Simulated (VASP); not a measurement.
Calculation: PBE GGA, VASP's PBE PAW potentials (set 64) (plane waves; VASP 6.6.1).

The input files of a VASP run:

### POSCAR
```
Si
1
    0.0000000000     2.7701876446     2.7701876446
    2.7701876446     0.0000000000     2.7701876446
    2.7701876446     2.7701876446     0.0000000000
Si
2
Direct
  0.0000000000   0.0000000000   0.0000000000
  0.2500000000   0.2500000000   0.2500000000
```

**KPOINTS**
```
Automatic mesh
0
Gamma
8 8 8
0 0 0
```

### INCAR
```
ALGO = Normal
EDIFF = 1E-8
EDIFFG = -0.001
ENCUT = 400
GGA = PE
IBRION = 1
ISIF = 2
ISMEAR = 0
LASPH = .TRUE.
LCHARG = .FALSE.
LREAL = .FALSE.
LWAVE = .FALSE.
NELM = 100
NSW = 30
PREC = Accurate
SIGMA = 0.05
SYSTEM = Si
```

POTCAR, in this order: Si (PBE.64 set). Program: vasp_std.

Output of the run:

### OSZICAR
```
       N       E                     dE             d eps       ncg     rms          rms(c)
DAV:   1     0.384151150105E+01    0.38415E+01   -0.28734E+03   464   0.625E+02
DAV:   2    -0.107745269882E+02   -0.14616E+02   -0.13669E+02   696   0.719E+01
DAV:   3    -0.109762671385E+02   -0.20174E+00   -0.20174E+00   640   0.106E+01
DAV:   4    -0.109770407746E+02   -0.77364E-03   -0.77364E-03   720   0.668E-01
DAV:   5    -0.109770412992E+02   -0.52465E-06   -0.52462E-06   640   0.180E-02    0.451E+00
DAV:   6    -0.108760298474E+02    0.10101E+00   -0.63780E-02   560   0.132E+00    0.274E+00
DAV:   7    -0.108277744086E+02    0.48255E-01   -0.12712E-01   576   0.199E+00    0.151E-01
DAV:   8    -0.108289433811E+02   -0.11690E-02   -0.35053E-03   528   0.440E-01    0.727E-02
DAV:   9    -0.108291529314E+02   -0.20955E-03   -0.21424E-04   696   0.111E-01    0.529E-02
DAV:  10    -0.108291783275E+02   -0.25396E-04   -0.30502E-05   512   0.409E-02    0.831E-03
DAV:  11    -0.108291781085E+02    0.21900E-06   -0.51168E-07   768   0.497E-03    0.198E-03
DAV:  12    -0.108291785145E+02   -0.40599E-06   -0.64104E-07   504   0.626E-03    0.880E-04
DAV:  13    -0.108291785258E+02   -0.11266E-07   -0.22037E-09   656   0.397E-04    0.175E-04
DAV:  14    -0.108291785282E+02   -0.24139E-08   -0.27522E-10   320   0.150E-04
   1 F= -.10829179E+02 E0= -.10829179E+02  d E =-.108292E+02
```

File OUTCAR:
```
------------------------ aborting loop because EDIFF is reached ----------------------------------------
  FORCE on cell =-STRESS in cart. coord.  units (eV):
  Direction    XX          YY          ZZ          XY          YZ          ZX
  --------------------------------------------------------------------------------------
  Total       -0.8489922     -0.8489922     -0.8489922      0.0000000      0.0000000      0.0000000
  in kB      -31.9931278    -31.9931278    -31.9931278      0.0000000      0.0000000      0.0000000
  external PRESSURE =     -31.9931278 kB  Pullay stress =       0.0000000 kB
  volume of cell :       42.52
      direct lattice vectors                 reciprocal lattice vectors
     0.000000000  2.770187645  2.770187645    -0.180493188  0.180493188  0.180493188
     2.770187645  0.000000000  2.770187645     0.180493188 -0.180493188  0.180493188
     2.770187645  2.770187645  0.000000000     0.180493188  0.180493188 -0.180493188
 POSITION                                       TOTAL-FORCE (eV/Angst)
 -----------------------------------------------------------------------------------
      0.00000      0.00000      0.00000        -0.000000      0.000000     -0.000000
      1.38509      1.38509      1.38509         0.000000     -0.000000      0.000000
 -----------------------------------------------------------------------------------
    total drift:                                0.000000      0.000000     -0.000000
  FREE ENERGIE OF THE ION-ELECTRON SYSTEM (eV)
  ---------------------------------------------------
  free  energy   TOTEN  =       -10.8291785282 eV

  energy  without entropy=      -10.8291785282  energy(sigma->0) =      -10.82917853

 reached required accuracy - stopping structural energy minimisation
```
(Selected blocks of OUTCAR.)

The compound is Si in the diamond structure. This cell is one point of a volume scan, at 1.04 of the reference volume.
